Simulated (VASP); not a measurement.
Level of theory: PBEsol GGA, VASP's PBE PAW potentials (set 64) (plane waves; VASP).

The input files of a VASP run:

**INCAR**
```
SYSTEM  =  SrTe
PREC  =  Accurate; ENCUT  =  500; LREAL  =  .FALSE.
LASPH  =  .TRUE.
EDIFF  =  1E-6; NELM  =  100; ALGO  =  Normal
LMAXMIX  =  4
ISMEAR  =  0; SIGMA  =  0.05
GGA  =  PS
IBRION  =  2; NSW  =  40; ISIF  =  3
EDIFFG  =  -0.02; PSTRESS  =  100
LWAVE  =  .FALSE.; LCHARG  =  .FALSE.
```

KPOINTS:
```
Automatic
0
Gamma
7 7 7
```

**POSCAR**
```
SrTe
1.0
  0.0000000000   3.1071181062   3.1071181062
  3.1071181062   0.0000000000   3.1071181062
  3.1071181062   3.1071181062   0.0000000000
Sr Te
1 1
direct
  0.0000000000   0.0000000000   0.0000000000
  0.5000000000   0.5000000000   0.5000000000
```

POTCAR, in this order: Sr_sv Te (PBE.64 set). Program: vasp_std.

The run wrote:

OSZICAR:
```
       N       E                     dE             d eps       ncg     rms          rms(c)
DAV:   1     0.712185359516E+02    0.71219E+02   -0.71411E+03   480   0.115E+03
DAV:   2    -0.478288033519E+01   -0.76001E+02   -0.71323E+02   564   0.211E+02
DAV:   3    -0.841847003977E+01   -0.36356E+01   -0.36125E+01   660   0.427E+01
DAV:   4    -0.859803702132E+01   -0.17957E+00   -0.17945E+00   724   0.858E+00
DAV:   5    -0.860101540620E+01   -0.29784E-02   -0.29782E-02   640   0.108E+00    0.240E+01
DAV:   6    -0.852127390867E+01    0.79741E-01   -0.10448E-01   588   0.221E+00    0.142E+01
DAV:   7    -0.850833283030E+01    0.12941E-01   -0.12448E-01   632   0.274E+00    0.655E-01
DAV:   8    -0.850691696144E+01    0.14159E-02   -0.14199E-02   588   0.687E-01    0.228E-01
DAV:   9    -0.850703112432E+01   -0.11416E-03   -0.60616E-04   624   0.193E-01    0.561E-02
DAV:  10    -0.850705556920E+01   -0.24445E-04   -0.42474E-05   712   0.463E-02    0.194E-02
DAV:  11    -0.850706089429E+01   -0.53251E-05   -0.49191E-06   612   0.197E-02    0.904E-03
DAV:  12    -0.850706084138E+01    0.52914E-07   -0.37247E-07   428   0.458E-03
   1 F= -.47625706E+01 E0= -.47625706E+01  d E =-.476257E+01
```

**OUTCAR**
```
------------------------ aborting loop because EDIFF is reached ----------------------------------------
  FORCE on cell =-STRESS in cart. coord.  units (eV):
  Direction    XX          YY          ZZ          XY          YZ          ZX
  --------------------------------------------------------------------------------------
  Total        3.7190263      3.7190263      3.7190263     -0.0000000      0.0000000      0.0000000
  in kB       99.3199632     99.3199632     99.3199632     -0.0000000      0.0000000      0.0000000
  external PRESSURE =      -0.6800368 kB  Pullay stress =     100.0000000 kB
  volume of cell :       59.99
      direct lattice vectors                 reciprocal lattice vectors
     0.000000000  3.107118106  3.107118106    -0.160920822  0.160920822  0.160920822
     3.107118106  0.000000000  3.107118106     0.160920822 -0.160920822  0.160920822
     3.107118106  3.107118106  0.000000000     0.160920822  0.160920822 -0.160920822
 POSITION                                       TOTAL-FORCE (eV/Angst)
 -----------------------------------------------------------------------------------
      0.00000      0.00000      0.00000        -0.000000     -0.000000      0.000000
      3.10712      3.10712      3.10712         0.000000      0.000000     -0.000000
 -----------------------------------------------------------------------------------
    total drift:                                0.000000     -0.000000     -0.000000
  FREE ENERGIE OF THE ION-ELECTRON SYSTEM (eV)
  ---------------------------------------------------
  free  energy   TOTEN  =        -8.5070608414 eV

  energy  without entropy=       -8.5070608414  energy(sigma->0) =       -8.50706084
  enthalpy is  TOTEN    =        -4.7625706395 eV   P V=        3.7444902019

 reached required accuracy - stopping structural energy minimisation
```
(Selected blocks of OUTCAR.)

The structure was generated: SrTe was put into the rock salt type (Fm-3m), which need not be its known phase. It was relaxed first under an external pressure of 10 GPa.
